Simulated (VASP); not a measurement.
All values below come from r2SCAN meta-GGA, VASP's PBE PAW potentials (set 64) (plane waves; VASP). For the first row: Settings: 400 eV cut-off, 12×12×12 Γ-centred mesh, tetrahedra with Blöchl corrections, potentials Hf_pv Ge_d.

```
system                                                     energy (eV/atom)
---------------------------------------------------------  ----------------
HfGe (relaxed from the CsCl structure, space group Pm-3m)          -29.7520
Hf (hcp)                                                           -45.1517
Ge (diamond)                                                       -13.8670
```

The CsCl-type HfGe is a hypothetical cell built from the prototype, so its energy says nothing of how stable HfGe is in other structures. The references are the elements' solids at the same level; no temperature or zero-point terms are added.

Q: What is the formation energy per atom of HfGe in this hypothetical CsCl-type structure?

A: The references average (1×(-45.1517) + 1×(-13.8670))/2 = -29.5093 eV, so the formation energy is -29.7520 − (-29.5093) = -0.243 eV/atom.
